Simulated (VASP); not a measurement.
Computed with PBE GGA, VASP's PBE PAW potentials (set 64) (plane waves; VASP).

The input files of a VASP run:

POSCAR:
```
Cd32SeTe31
1.0
 13.2498873621   0.0000000000   0.0000000000
  0.0000000000  13.2498873621   0.0000000000
  0.0000000000   0.0000000000  13.2498873621
Cd Te Se
32 31 1
Direct
  0.5000000000   0.0000000000   0.0000000000
  0.7500000000   0.2500000000   0.0000000000
  0.7500000000   0.0000000000   0.2500000000
  0.0000000000   0.0000000000   0.0000000000
  0.2500000000   0.2500000000   0.0000000000
  0.5000000000   0.5000000000   0.0000000000
  0.7500000000   0.7500000000   0.0000000000
  0.2500000000   0.0000000000   0.2500000000
  0.4981260000   0.2466770000   0.2532960000
  0.7491590000   0.4990650000   0.2511700000
  0.5000000000   0.0000000000   0.5000000000
  0.7520800000   0.2485490000   0.5036900000
  0.7500000000   0.0000000000   0.7500000000
  0.0000000000   0.5000000000   0.0000000000
  0.2500000000   0.7500000000   0.0000000000
  0.0000000000   0.2500000000   0.2500000000
  0.2500000000   0.5000000000   0.2500000000
  0.5000000000   0.7500000000   0.2500000000
  0.0000000000   0.0000000000   0.5000000000
  0.2500000000   0.2500000000   0.5000000000
  0.4995900000   0.4978740000   0.5029760000
  0.7500000000   0.7500000000   0.5000000000
  0.2500000000   0.0000000000   0.7500000000
  0.5000000000   0.2500000000   0.7500000000
  0.7500000000   0.5000000000   0.7500000000
  0.0000000000   0.7500000000   0.2500000000
  0.0000000000   0.5000000000   0.5000000000
  0.2500000000   0.7500000000   0.5000000000
  0.0000000000   0.2500000000   0.7500000000
  0.2500000000   0.5000000000   0.7500000000
  0.5000000000   0.7500000000   0.7500000000
  0.0000000000   0.7500000000   0.7500000000
  0.6250000000   0.1250000000   0.1250000000
  0.8750000000   0.3750000000   0.1250000000
  0.8750000000   0.1250000000   0.3750000000
  0.1250000000   0.1250000000   0.1250000000
  0.3750000000   0.3750000000   0.1250000000
  0.6250000000   0.6250000000   0.1250000000
  0.8750000000   0.8750000000   0.1250000000
  0.3750000000   0.1250000000   0.3750000000
  0.8750000000   0.6250000000   0.3750000000
  0.6250000000   0.1250000000   0.6250000000
  0.8750000000   0.3750000000   0.6250000000
  0.8750000000   0.1250000000   0.8750000000
  0.1250000000   0.6250000000   0.1250000000
  0.3750000000   0.8750000000   0.1250000000
  0.1250000000   0.3750000000   0.3750000000
  0.3750000000   0.6250000000   0.3750000000
  0.6250000000   0.8750000000   0.3750000000
  0.1250000000   0.1250000000   0.6250000000
  0.3750000000   0.3750000000   0.6250000000
  0.6250000000   0.6250000000   0.6250000000
  0.8750000000   0.8750000000   0.6250000000
  0.3750000000   0.1250000000   0.8750000000
  0.6250000000   0.3750000000   0.8750000000
  0.8750000000   0.6250000000   0.8750000000
  0.1250000000   0.8750000000   0.3750000000
  0.1250000000   0.6250000000   0.6250000000
  0.3750000000   0.8750000000   0.6250000000
  0.1250000000   0.3750000000   0.8750000000
  0.3750000000   0.6250000000   0.8750000000
  0.6250000000   0.8750000000   0.8750000000
  0.1250000000   0.8750000000   0.8750000000
  0.6253600000   0.3786060000   0.3780660000
```

KPOINTS:
```
Automatic
0
G
  1 1 1
0 0 0
```

### INCAR
```
SIGMA = 0.05
EDIFF = 1E-5   ! SCF stop (eV)
NELECT = 574.0
LCHARG = F
LREAL = Auto   ! projection in real space or not
IBRION = 2
ENCUT = 400   ! plane-wave cut-off (eV)
ISMEAR = 0   ! Gaussian
ISYM = 0
EDIFFG = -0.03
NSW = 60   ! most ionic steps
LASPH = T   ! aspherical one-centre terms
LWAVE = F
PREC = Normal
LMAXMIX = 4   ! l cut-off of mixed one-centre charges
SYSTEM = Cd32SeTe31
NELMIN = 4
ALGO = Fast   ! Davidson, then RMM-DIIS
GGA = PE   ! PBE
ISIF = 2   ! forces and stress, cell fixed
NELM = 100   ! most electronic steps
```

POTCAR, in this order: Cd Te Se (PBE.64 set). Program: vasp_gam.

Output of the run:

OSZICAR:
```
...
RMM:  10    -0.155732611627E+03    0.56301E-03   -0.13516E-02   712   0.208E-01    0.264E-01
RMM:  11    -0.155733754408E+03   -0.11428E-02   -0.43970E-03   688   0.890E-02    0.211E-01
RMM:  12    -0.155733397660E+03    0.35675E-03   -0.76204E-04   689   0.389E-02    0.711E-02
RMM:  13    -0.155733461306E+03   -0.63646E-04   -0.18589E-04   589   0.194E-02    0.131E-01
RMM:  14    -0.155733415528E+03    0.45778E-04   -0.49715E-04   664   0.195E-02    0.556E-02
RMM:  15    -0.155733415126E+03    0.40200E-06   -0.23972E-05   461   0.661E-03
   1 F= -.15573342E+03 E0= -.15569496E+03  d E =-.155733E+03
       N       E                     dE             d eps       ncg     rms          rms(c)
DAV:   1    -0.155780807153E+03   -0.47392E-01   -0.31106E+01   728   0.731E+00    0.719E-01
RMM:   2    -0.155794200528E+03   -0.13393E-01   -0.16795E-01   688   0.629E-01    0.192E-01
RMM:   3    -0.155796233513E+03   -0.20330E-02   -0.23005E-02   688   0.231E-01    0.146E-01
RMM:   4    -0.155796201657E+03    0.31856E-04   -0.31301E-03   687   0.860E-02    0.110E-01
RMM:   5    -0.155796144859E+03    0.56798E-04   -0.10709E-03   671   0.469E-02    0.307E-02
RMM:   6    -0.155796152463E+03   -0.76042E-05   -0.15408E-04   611   0.166E-02    0.188E-02
RMM:   7    -0.155796157637E+03   -0.51739E-05   -0.34415E-05   463   0.778E-03
   2 F= -.15579616E+03 E0= -.15575764E+03  d E =-.627425E-01
       N       E                     dE             d eps       ncg     rms          rms(c)
DAV:   1    -0.155784716698E+03    0.11436E-01   -0.18700E+02   704   0.179E+01    0.180E+00
RMM:   2    -0.155874367725E+03   -0.89651E-01   -0.10982E+00   688   0.164E+00    0.521E-01
RMM:   3    -0.155886095889E+03   -0.11728E-01   -0.13511E-01   688   0.547E-01    0.371E-01
RMM:   4    -0.155886047451E+03    0.48437E-04   -0.18313E-02   690   0.207E-01    0.307E-01
RMM:   5    -0.155885407502E+03    0.63995E-03   -0.66857E-03   689   0.114E-01    0.880E-02
RMM:   6    -0.155885477923E+03   -0.70421E-04   -0.88954E-04   669   0.398E-02    0.501E-02
RMM:   7    -0.155885489886E+03   -0.11963E-04   -0.25449E-04   601   0.199E-02    0.290E-02
RMM:   8    -0.155885501254E+03   -0.11368E-04   -0.49737E-05   507   0.994E-03    0.104E-02
RMM:   9    -0.155885501922E+03   -0.66752E-06   -0.10034E-05   361   0.440E-03
   3 F= -.15588550E+03 E0= -.15584694E+03  d E =-.152087E+00
       N       E                     dE             d eps       ncg     rms          rms(c)
DAV:   1    -0.155875612133E+03    0.98891E-02   -0.42343E+01   704   0.815E+00    0.820E-01
RMM:   2    -0.155893854994E+03   -0.18243E-01   -0.23091E-01   688   0.713E-01    0.223E-01
RMM:   3    -0.155896532062E+03   -0.26771E-02   -0.31189E-02   688   0.262E-01    0.169E-01
RMM:   4    -0.155896439057E+03    0.93005E-04   -0.41906E-03   688   0.979E-02    0.124E-01
RMM:   5    -0.155896360697E+03    0.78360E-04   -0.15392E-03   682   0.550E-02    0.380E-02
RMM:   6    -0.155896365049E+03   -0.43514E-05   -0.21334E-04   618   0.194E-02    0.215E-02
RMM:   7    -0.155896373743E+03   -0.86945E-05   -0.55623E-05   509   0.978E-03
   4 F= -.15589637E+03 E0= -.15585783E+03  d E =-.162959E+00
       N       E                     dE             d eps       ncg     rms          rms(c)
DAV:   1    -0.155909222548E+03   -0.12857E-01   -0.12077E+01   720   0.491E+00    0.686E-01
RMM:   2    -0.155918288396E+03   -0.90658E-02   -0.10632E-01   688   0.505E-01    0.177E-01
RMM:   3    -0.155919528872E+03   -0.12405E-02   -0.13711E-02   688   0.191E-01    0.153E-01
RMM:   4    -0.155919561701E+03   -0.32829E-04   -0.20178E-03   691   0.731E-02    0.972E-02
RMM:   5    -0.155919580721E+03   -0.19020E-04   -0.59839E-04   685   0.373E-02    0.212E-02
RMM:   6    -0.155919585043E+03   -0.43215E-05   -0.10776E-04   576   0.147E-02    0.138E-02
RMM:   7    -0.155919587535E+03   -0.24925E-05   -0.25166E-05   452   0.720E-03
   5 F= -.15591959E+03 E0= -.15588103E+03  d E =-.232138E-01
       N       E                     dE             d eps       ncg     rms          rms(c)
DAV:   1    -0.155920963883E+03   -0.13788E-02   -0.11372E+01   704   0.485E+00    0.669E-01
RMM:   2    -0.155929518275E+03   -0.85544E-02   -0.10025E-01   688   0.508E-01    0.175E-01
RMM:   3    -0.155930688161E+03   -0.11699E-02   -0.12927E-02   688   0.191E-01    0.150E-01
RMM:   4    -0.155930719217E+03   -0.31056E-04   -0.19059E-03   690   0.729E-02    0.947E-02
RMM:   5    -0.155930738862E+03   -0.19645E-04   -0.56041E-04   683   0.371E-02    0.206E-02
RMM:   6    -0.155930743196E+03   -0.43342E-05   -0.10976E-04   577   0.149E-02    0.142E-02
RMM:   7    -0.155930745597E+03   -0.24005E-05   -0.23726E-05   444   0.712E-03
   6 F= -.15593075E+03 E0= -.15589219E+03  d E =-.343719E-01
       N       E                     dE             d eps       ncg     rms          rms(c)
DAV:   1    -0.155930104440E+03    0.63876E-03   -0.22473E+00   720   0.226E+00    0.299E-01
RMM:   2    -0.155931801244E+03   -0.16968E-02   -0.19877E-02   688   0.228E-01    0.780E-02
RMM:   3    -0.155932034142E+03   -0.23290E-03   -0.25758E-03   688   0.864E-02    0.677E-02
RMM:   4    -0.155932040316E+03   -0.61738E-05   -0.38198E-04   682   0.329E-02    0.419E-02
RMM:   5    -0.155932044483E+03   -0.41672E-05   -0.11050E-04   628   0.166E-02    0.919E-03
RMM:   6    -0.155932045369E+03   -0.88587E-06   -0.22121E-05   438   0.670E-03
   7 F= -.15593205E+03 E0= -.15589349E+03  d E =-.356716E-01
       N       E                     dE             d eps       ncg     rms          rms(c)
DAV:   1    -0.155934246435E+03   -0.22020E-02   -0.59063E+00   704   0.391E+00    0.439E-01
RMM:   2    -0.155937799225E+03   -0.35528E-02   -0.42214E-02   688   0.365E-01    0.105E-01
RMM:   3    -0.155938326844E+03   -0.52762E-03   -0.57830E-03   688   0.139E-01    0.893E-02
RMM:   4    -0.155938336194E+03   -0.93498E-05   -0.83313E-04   691   0.522E-02    0.593E-02
RMM:   5    -0.155938341930E+03   -0.57366E-05   -0.24552E-04   689   0.267E-02    0.138E-02
RMM:   6    -0.155938344051E+03   -0.21206E-05   -0.44816E-05   494   0.102E-02
   8 F= -.15593834E+03 E0= -.15589978E+03  d E =-.629868E-02
       N       E                     dE             d eps       ncg     rms          rms(c)
DAV:   1    -0.155938634447E+03   -0.29252E-03   -0.12071E+00   712   0.177E+00    0.195E-01
RMM:   2    -0.155939369060E+03   -0.73461E-03   -0.86541E-03   688   0.165E-01    0.474E-02
RMM:   3    -0.155939477245E+03   -0.10818E-03   -0.11796E-03   688   0.627E-02    0.427E-02
RMM:   4    -0.155939478808E+03   -0.15629E-05   -0.17055E-04   691   0.236E-02    0.277E-02
RMM:   5    -0.155939480478E+03   -0.16701E-05   -0.51365E-05   515   0.122E-02
   9 F= -.15593948E+03 E0= -.15590092E+03  d E =-.743511E-02
       N       E                     dE             d eps       ncg     rms          rms(c)
DAV:   1    -0.155939477190E+03    0.16178E-05   -0.24846E-01   728   0.803E-01    0.870E-02
RMM:   2    -0.155939630779E+03   -0.15359E-03   -0.18134E-03   688   0.755E-02    0.221E-02
RMM:   3    -0.155939654221E+03   -0.23442E-04   -0.25126E-04   688   0.289E-02    0.206E-02
RMM:   4    -0.155939654797E+03   -0.57670E-06   -0.37168E-05   462   0.109E-02
  10 F= -.15593965E+03 E0= -.15590109E+03  d E =-.760943E-02
       N       E                     dE             d eps       ncg     rms          rms(c)
DAV:   1    -0.155939881010E+03   -0.22679E-03   -0.20061E+00   704   0.226E+00    0.212E-01
RMM:   2    -0.155940857366E+03   -0.97636E-03   -0.11563E-02   688   0.198E-01    0.519E-02
RMM:   3    -0.155941010105E+03   -0.15274E-03   -0.16416E-03   688   0.752E-02    0.435E-02
RMM:   4    -0.155941011200E+03   -0.10956E-05   -0.22773E-04   689   0.280E-02    0.289E-02
RMM:   5    -0.155941012185E+03   -0.98418E-06   -0.64645E-05   639   0.142E-02
  11 F= -.15594101E+03 E0= -.15590245E+03  d E =-.135739E-02
```

OUTCAR:
```
------------------------ aborting loop because EDIFF is reached ----------------------------------------
  FORCE on cell =-STRESS in cart. coord.  units (eV):
  Direction    XX          YY          ZZ          XY          YZ          ZX
  --------------------------------------------------------------------------------------
  Total      -21.3632415    -21.3280204    -21.4137822      0.0931991     -0.0607610      0.0261274
  in kB      -14.7143531    -14.6900939    -14.7491640      0.0641927     -0.0418503      0.0179957
  external PRESSURE =     -14.7178703 kB  Pullay stress =       0.0000000 kB
  volume of cell :     2326.14
      direct lattice vectors                 reciprocal lattice vectors
    13.249887362  0.000000000  0.000000000     0.075472340  0.000000000  0.000000000
     0.000000000 13.249887362  0.000000000     0.000000000  0.075472340  0.000000000
     0.000000000  0.000000000 13.249887362     0.000000000  0.000000000  0.075472340
  FREE ENERGIE OF THE ION-ELECTRON SYSTEM (eV)
  ---------------------------------------------------
  free  energy   TOTEN  =      -155.9410121846 eV

  energy  without entropy=     -155.8638831932  energy(sigma->0) =     -155.90244769

 reached required accuracy - stopping structural energy minimisation
```
(Selected blocks of OUTCAR.)

CONTCAR:
```
Cd32SeTe31
   1.00000000000000
    13.2498873621000008    0.0000000000000000    0.0000000000000000
     0.0000000000000000   13.2498873621000008    0.0000000000000000
     0.0000000000000000    0.0000000000000000   13.2498873621000008
  Cd              Te              Se
    32    31     1
Direct
     0.5005303080952856    0.0008683383544102    0.0010737919957789
     0.7500649626984104    0.2499713543466355    0.0008738468363433
     0.7500391108388011    0.0007104187419734    0.2498766221344534
     0.9999661120201392    0.9999631329667218    0.0000246011926130
     0.2509013392163965    0.2504026859123747    0.0010076918398767
     0.4998234021796466    0.4998871237671821    0.0009651184767752
     0.7496645485715252    0.7491901114775250    0.0008455205915467
     0.2505270887820807    0.0005405298454712    0.2500880264645933
     0.5058639155383057    0.2557333273636619    0.2571705145280538
     0.7431731486488506    0.4934816241300390    0.2568485702551154
     0.5001107542906479    0.9999963965229500    0.5003178893717879
     0.7446169515679905    0.2557399990435776    0.4955979433714728
     0.7498208578044241    0.0005764888685141    0.7494203553532321
     0.9990576408400307    0.4995597364781230    0.0011223147550007
     0.2500342759104981    0.7499208633888251    0.0000285035586328
     0.9993055191599109    0.2499478885678613    0.2498800821867779
     0.2507672702417882    0.5000438868803587    0.2499415126818403
     0.4998419904556359    0.7492412365104841    0.2500230823665796
     0.9990818439027225    0.0007162666864015    0.4994421640594199
     0.2501591957826562    0.2499915804333481    0.5003892973727770
     0.5059601805578294    0.4938409103917657    0.4948309966843710
     0.7502134241556669    0.7493734925909504    0.5000490845773232
     0.2500856391220577    0.9999683123553884    0.7500072655876349
     0.4998317664573123    0.2496989388777526    0.7498421509729909
     0.7499459169673657    0.5004680521561150    0.7497402641328673
     0.9992845426437704    0.7492179116724014    0.2502525083167486
     0.9996312630745890    0.5003592337147749    0.4998705796796614
     0.2507726917337757    0.7492343342774618    0.4995343693502982
     0.9994215005627446    0.2501760380714363    0.7496542723490730
     0.2505453717150075    0.4998907515207547    0.7495072569001716
     0.5002564657457491    0.7493227693564071    0.7495221028156202
     0.9999851539927421    0.7499679022444963    0.7499625312851403
     0.6242065801765490    0.1271482767399780    0.1272786356300648
     0.8727558692502162    0.3758089227356091    0.1272980081433882
     0.8730808672234899    0.1269549992175140    0.3756816674807478
     0.1249022954778972    0.1251690619428768    0.1250644239648716
     0.3772750986064110    0.3740760487635366    0.1272954636519924
     0.6255959040948738    0.6228051848086141    0.1270385674495545
     0.8749055494367404    0.8750167368373447    0.1251392297924510
     0.3765587089907543    0.1264001324619713    0.3748800240277789
     0.8730769874806166    0.6229355100607488    0.3743583626015904
     0.6254521810220290    0.1265078356542751    0.6235441933867147
     0.8736861783521093    0.3748279968291978    0.6237144696956564
     0.8748297713661836    0.1250944314818510    0.8752121100769074
     0.1251021843271175    0.6248270732345942    0.1251707831864510
     0.3751775967193202    0.8748578570315255    0.1251190051703828
     0.1249756481969336    0.3750274713984189    0.3748488474238441
     0.3769670854344913    0.6229344820954128    0.3757968689415501
     0.6251082135004378    0.8748526119400307    0.3749048192433204
     0.1249334632157105    0.1249258480798847    0.6250189558147832
     0.3766562803173221    0.3755044076759031    0.6235454497402402
     0.6244298290286697    0.6233545506927831    0.6233221343387696
     0.8749310244345664    0.8749135845885208    0.6249159570250450
     0.3749991600064146    0.1249741885886549    0.8751692944933899
     0.6250613559248654    0.3749724367267438    0.8751685292301969
     0.8749876544567591    0.6249594485548732    0.8751015578367948
     0.1249616875727588    0.8748371477853961    0.3750276330002397
     0.1250177276291346    0.6249833416616857    0.6249134216864386
     0.3750225044405145    0.8748937908084187    0.6249950472194928
     0.1250811734453253    0.3750307032954011    0.8753180160412792
     0.3751703019187728    0.6248154473395321    0.8751860019792792
     0.6249724493983637    0.8749318838829191    0.8751918360033631
     0.1250293446236313    0.8749592519042051    0.8749956041434368
     0.6251201706566591    0.3744686976654347    0.3762722495354064
```

### OUTCAR
```
 val. band max:        1.6995220022   @ k =   0.0000   0.0000   0.0000

 cond. band min:       2.2504759572   @ k =   0.0000   0.0000   0.0000


 Fermi energy:         1.7144033119

 k-point     1 :       0.0000    0.0000    0.0000
  band No.  band energies     occupation
      1     -10.4964      2.00000
      2      -9.0774      2.00000
      3      -8.8694      2.00000
      4      -8.8684      2.00000
      5      -8.8681      2.00000
      6      -8.8621      2.00000
      7      -8.8614      2.00000
      8      -8.8441      2.00000
      9      -8.7692      2.00000
     10      -8.7689      2.00000
     11      -8.7686      2.00000
     12      -8.7617      2.00000
     13      -8.7605      2.00000
     14      -8.7601      2.00000
     15      -8.7601      2.00000
     16      -8.7597      2.00000
     17      -8.7595      2.00000
     18      -8.7584      2.00000
     19      -8.7506      2.00000
     20      -8.7504      2.00000
     21      -8.7499      2.00000
     22      -8.7485      2.00000
     23      -8.7463      2.00000
     24      -8.6836      2.00000
     25      -8.6620      2.00000
     26      -8.6618      2.00000
     27      -8.6591      2.00000
     28      -8.6575      2.00000
     29      -8.6568      2.00000
     30      -8.6558      2.00000
     31      -8.6484      2.00000
     32      -8.6465      2.00000
     33      -6.3806      2.00000
     34      -6.3805      2.00000
     35      -6.3803      2.00000
     36      -6.3307      2.00000
     37      -6.3307      2.00000
     38      -6.3305      2.00000
     39      -6.3305      2.00000
     40      -6.3304      2.00000
     41      -6.3301      2.00000
     42      -6.3300      2.00000
     43      -6.3300      2.00000
     44      -6.3230      2.00000
     45      -6.3228      2.00000
     46      -6.3226      2.00000
     47      -6.3221      2.00000
     48      -6.3218      2.00000
     49      -6.3217      2.00000
     50      -6.3200      2.00000
     51      -6.3198      2.00000
...
```

The cell is charged, with a uniform compensating background. The supercell is sampled at Γ alone, which is coarse: total energies, pressure and levels can be off, energies of defects by several tenths of an eV. Unless said otherwise, spin-orbit coupling is left out, though it shifts the bands of the heavy elements here.

The cell is a supercell with a defect, built from CdTe (zinc blende): Se_Te, charge +2. Se has as many valence electrons as Te, and the two missing electrons leave holes in the three nearly degenerate levels at the top of the valence band (occupations of about 1.33 each), not in a deep level of the defect. The printed band edges therefore don't mark a gap between full and empty levels. The run is not spin-polarised, so no state with unpaired spins was tried.
